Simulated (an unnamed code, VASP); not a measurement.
# KZnI3 (perovskite type (invented)): VASP beside the unnamed code, part 2 of 2

Aim: how closely do two programs agree when they are given the same cell, functional and k mesh? The cell is generated by rule, not measured, and may not be a known phase. The cell is taken from a series of runs on this material, whose earlier steps may have relaxed, scaled, displaced or heated it; both programs get it as it stands.

VASP 6.6.1 and the unnamed code.

So far: The starting structure; the unnamed code: relaxation of cell and atoms, PBEsol.

## 3. VASP: relaxation of cell and atoms, PBEsol

Level of this step: PBEsol; plane waves and PAW (K_sv, Zn, I); invented cell (VASP).

The same cell, functional, mesh and smearing now go to VASP, with its own data sets.

Lines of VASP's logs that name or quote its potential files are left out.

INCAR

```
SYSTEM = KZnI3
PREC = Accurate
ENCUT = 500
EDIFF = 1E-07
NELM = 120
ISMEAR = 0
SIGMA = 0.1
LREAL = .FALSE.
ALGO = Normal
GGA = PS
NBANDS = 27
LORBIT = 11
LWAVE = .FALSE.
LCHARG = .FALSE.
ISIF = 3
IBRION = 2
NSW = 80
EDIFFG = -0.005
LASPH = .TRUE.
GGA_COMPAT = .FALSE.
NELMIN = 4
KPAR = 2
```

POSCAR

```
KZnI3
1.0
    5.6250640000      0.0000000000      0.0000000000
    0.0000000000      5.6250640000      0.0000000000
    0.0000000000      0.0000000000      5.6250640000
K Zn I
1 1 3
Direct
    0.0000000000      0.0000000000      0.0000000000
    0.5000000000      0.5000000000      0.5000000000
    0.5000000000      0.5000000000      0.0000000000
    0.5000000000      0.0000000000      0.5000000000
    0.0000000000      0.5000000000      0.5000000000
```

KPOINTS

```
Automatic mesh
0
Gamma
6 6 6
0 0 0
```

PAW data sets: K_sv, Zn and I (PBE family, release 64).

Run with:

```bash
$ mpirun -np 2 vasp_std
```

Numbers of over 12 decimals in the logs are rounded to 6 here.

Log:

```text
[banner, memory and clock lines left out]
running    2 mpi-ranks, on    1 nodes
 distrk:  each k-point on    1 cores,    2 groups
 distr:  one band on    1 cores,    1 groups

 POSCAR found type information on POSCAR K ZnI
 POSCAR found :  3 types and       5 ions
|                                                                             |
|               ----> ADVICE to this user running VASP <----                  |
|                                                                             |
|     You enforced a specific xc type in the INCAR file but a different       |
|     [... a line on the potential file left out ...]
|     I HOPE YOU KNOW WHAT YOU ARE DOING!                                     |
|                                                                             |

 LDA part: xc-table for (Slater+PW92), standard interpolation
 POSCAR, INCAR and KPOINTS ok, starting setup
 FFT: planning ... GRIDC
 FFT: planning ... GRID_SOFT
 FFT: planning ... GRID
 WAVECAR not read
 entering main loop
       N       E                     dE             d eps       ncg     rms          rms(c)
DAV:   1     0.285513135015E+03    0.28551E+03   -0.17340E+04  1080   0.138E+03
DAV:   2     0.134970618308E+02   -0.27202E+03   -0.26426E+03  1278   0.308E+02
DAV:   3    -0.114735983766E+02   -0.24971E+02   -0.24796E+02  1249   0.940E+01
DAV:   4    -0.123701784666E+02   -0.89658E+00   -0.89518E+00  1817   0.169E+01
DAV:   5    -0.123845497943E+02   -0.14371E-01   -0.14365E-01  1455   0.180E+00    0.626E+00
DAV:   6    -0.118611397978E+02    0.52341E+00   -0.14040E+00  1321   0.255E+01    0.488E+00
DAV:   7    -0.118149982947E+02    0.46142E-01   -0.66659E-01  1362   0.439E+00    0.185E+00
DAV:   8    -0.118158792321E+02   -0.88094E-03   -0.26430E-02  1320   0.148E+00    0.608E-01
DAV:   9    -0.118159062776E+02   -0.27045E-04   -0.43209E-03  1341   0.863E-01    0.726E-02
DAV:  10    -0.118158454218E+02    0.60856E-04   -0.82077E-04  1563   0.301E-01    0.421E-02
DAV:  11    -0.118158756166E+02   -0.30195E-04   -0.23233E-04  1375   0.109E-01    0.198E-02
DAV:  12    -0.118158785321E+02   -0.29155E-05   -0.59824E-05  1452   0.920E-02    0.103E-02
DAV:  13    -0.118158771773E+02    0.13548E-05   -0.54200E-06  1373   0.274E-02    0.240E-03
DAV:  14    -0.118158770095E+02    0.16780E-06   -0.73875E-07  1358   0.585E-03    0.928E-04
DAV:  15    -0.118158769699E+02    0.39605E-07   -0.29004E-07  1099   0.519E-03
   1 F= -.11815877E+02 E0= -.11813433E+02  d E =-.118159E+02
 curvature:   0.00 expect dE= 0.000E+00 dE for cont linesearch  0.000E+00
 trial: gam= 0.00000 g(F)=  0.000E+00 g(S)=  0.217E-04 ort = 0.000E+00 (trialstep = 0.100E+01)
 search vector abs. value=  0.217E-04
 bond charge predicted
       N       E                     dE             d eps       ncg     rms          rms(c)
DAV:   1    -0.118160819728E+02   -0.20496E-03   -0.34686E-03  1345   0.587E-01    0.949E-02
DAV:   2    -0.118159249203E+02    0.15705E-03   -0.51239E-04  1327   0.315E-01    0.355E-02
DAV:   3    -0.118158940256E+02    0.30895E-04   -0.55246E-05  1409   0.385E-02    0.187E-02
DAV:   4    -0.118158895295E+02    0.44961E-05   -0.98801E-06  1621   0.149E-02    0.125E-02
DAV:   5    -0.118158886392E+02    0.89032E-06   -0.61413E-07  1706   0.643E-03    0.576E-03
DAV:   6    -0.118158881381E+02    0.50104E-06   -0.38309E-07  1494   0.389E-03    0.115E-03
DAV:   7    -0.118158881180E+02    0.20134E-07   -0.21666E-08   635   0.162E-03
   2 F= -.11815888E+02 E0= -.11813445E+02  d E =-.111481E-04
 trial-energy change:   -0.000011  1 .order   -0.000012   -0.000022   -0.000002
 step:   1.1227(harm=  1.0961)  dis= 0.00000  next Energy=   -11.815888 (dE=-0.113E-04)
 reached required accuracy - stopping structural energy minimisation
```

Parts of OUTCAR (step 3):

```text
ion  position               nearest neighbor table
   1  0.000  0.000  0.000-
   2  0.500  0.500  0.500-   3 2.81   4 2.81   5 2.81   3 2.81   4 2.81   5 2.81
   3  0.500  0.500  0.000-   2 2.81   2 2.81
   4  0.500  0.000  0.500-   2 2.81   2 2.81
   5  0.000  0.500  0.500-   2 2.81   2 2.81

  LATTYP: Found a simple cubic cell.
 ALAT       =     5.6250640000

 Subroutine GETGRP returns: Found 48 space group operations
 (whereof 48 operations were pure point group operations)

The static configuration has the point symmetry O_h .

 Found     20 irreducible k-points:

   k-points           NKPTS =     20   k-points in BZ     NKDIM =     20   number of bands    NBANDS=     27

   dimension x,y,z NGX =    42 NGY =   42 NGZ =   42
   dimension x,y,z NGXF=    84 NGYF=   84 NGZF=   84

   ENCUT  =  500.0 eV  36.75 Ry    6.06 a.u.  10.26 10.26 10.26*2*pi/ulx,y,z

   NELECT =      42.0000    total number of electrons

 k-points in reciprocal lattice and weights: Automatic mesh
   0.00000000  0.00000000  0.00000000       0.005
   0.16666667  0.00000000  0.00000000       0.028
   0.33333333  0.00000000  0.00000000       0.028
   0.50000000  0.00000000  0.00000000       0.014
   0.16666667  0.16666667  0.00000000       0.056
   0.33333333  0.16666667  0.00000000       0.111
   0.50000000  0.16666667  0.00000000       0.056
   0.33333333  0.33333333  0.00000000       0.056
   0.50000000  0.33333333  0.00000000       0.056
[...]
0.50000000  0.50000000  0.33333333       0.028
   0.50000000  0.50000000  0.50000000       0.005

 average (electrostatic) potential at core
       1 -34.8659       2 -36.8963       3 -92.8617       4 -92.8617       5 -92.8617

 E-fermi :   1.9983

 k-point     1 :       0.0000    0.0000    0.0000
  band No.  band energies     occupation
    ...
     18       0.9456      2.00000
     19       0.9456      2.00000
     20       1.3583      2.00000
     21       1.3583      2.00000
     22       1.3583      2.00000
     23       5.2547      0.00000
     24       6.6852      0.00000
     25       6.6852      0.00000
     26       7.1442      0.00000
     27       7.1442      0.00000

 k-point     2 :       0.1667    0.0000    0.0000
  band No.  band energies     occupation
    ...
     18       0.8632      2.00000
     19       0.8632      2.00000
     20       1.2816      2.00000
     21       1.2816      2.00000
     22       2.0075      0.89632
     23       5.6396      0.00000
     24       6.8507      0.00000
     25       7.0386      0.00000
     26       7.2560      0.00000
     27       7.4705      0.00000

 k-point     3 :       0.3333    0.0000    0.0000
  band No.  band energies     occupation
    ...
     17       0.6334      2.00000
     18       0.6334      2.00000
     19       0.6960      2.00000
     20       1.1943      2.00000
     21       1.1943      2.00000
     22       3.2459      0.00000
     23       6.4242      0.00000
     24       7.0791      0.00000
     25       7.5879      0.00000
     26       7.8903      0.00000
    ...

  Total        0.0023982      0.0023982      0.0023982     -0.0000000      0.0000000     -0.0000000
  in kB        0.0215712      0.0215712      0.0215712     -0.0000000      0.0000000     -0.0000000
  external PRESSURE =       0.0215712 kB  Pullay stress =       0.0000000 kB

  energy-cutoff  :      500.00
  volume of cell :      178.13
      direct lattice vectors                 reciprocal lattice vectors
     5.626549089  0.000000000 -0.000000000     0.177728832 -0.000000000  0.000000000
     0.000000000  5.626549089  0.000000000    -0.000000000  0.177728832  0.000000000
    -0.000000000 -0.000000000  5.626549089     0.000000000 -0.000000000  0.177728832

 POSITION                                       TOTAL-FORCE (eV/Angst)
 -----------------------------------------------------------------------------------
      0.00000      0.00000      0.00000         0.000000      0.000000      0.000000
      2.81327      2.81327      2.81327         0.000000     -0.000000      0.000000
      2.81327      2.81327     -0.00000         0.000000      0.000000      0.000000
      2.81327      0.00000      2.81327        -0.000000      0.000000      0.000000
      0.00000      2.81327      2.81327         0.000000      0.000000      0.000000
 -----------------------------------------------------------------------------------
    total drift:                                0.000000     -0.000000     -0.000000

  FREE ENERGIE OF THE ION-ELECTRON SYSTEM (eV)
  ---------------------------------------------------
  free  energy   TOTEN  =       -11.8158881180 eV

  energy  without entropy=      -11.8110019822  energy(sigma->0) =      -11.81344505

 reached required accuracy - stopping structural energy minimisation

 total charge
# of ion       s       p       d       tot
------------------------------------------
    1        1.949   5.560   0.013   7.522
    2        0.490   0.312   9.790  10.592
    3        1.509   2.783   0.014   4.306
    4        1.509   2.783   0.014   4.306
    5        1.509   2.783   0.014   4.306
--------------------------------------------------
tot          6.966  14.220   9.845  31.031

[... 3 further parts left out ...]
```

## 4. Comparison

Known differences besides the potentials themselves: the data sets hold 72 valence electrons in the unnamed code (on its default PAW (the set named soft_2) files) and 42 in VASP; the cutoff is 420 eV in the unnamed code and 500 eV in VASP; the unnamed code makes its cores anew for this functional, VASP keeps those of its PBE data sets; the unnamed code adds a Pulay correction to the stress that steers its cell, VASP none. Total energies have different zeros and are not compared.

Both answers:

```
                                         quantity  unnamed   VASP  difference
                                      volume (Å³)  177.98  178.13     -0.08 %
edge a after relaxation, in the typed setting (Å)   5.625   5.627     -0.02 %
```

## 5. What came out

* difference in volume (relaxation of cell and atoms, PBEsol): -0.079 %

The difference in volume is -0.079 % (relaxation of cell and atoms, PBEsol), within the 1.2 % picked in this series as the mark of a large difference, as far as the stopping tolerances let one tell. The data sets hold unlike numbers of valence electrons (72 in the unnamed code and 42 in VASP), so part of the differences may come from the potentials. 1 further pair of this series is not shown here. How closely two codes agree says nothing of how well the functional describes the real material.

[Lines on the potential files, build, host, timing and source positions are cut from VASP's logs without a mark.]

[Logs are printed without paths, hosts, clocks, repeated set-up lines and the standing remarks that a program may print on its own settings, such as how far it seeks lower states.]

[Hosts, paths, dates, database ids (printed as entryN), source tags and the programs' standing remarks are cut or masked in the printed files.]

[VASP runs that did not converge can be left out without a line of their own.]
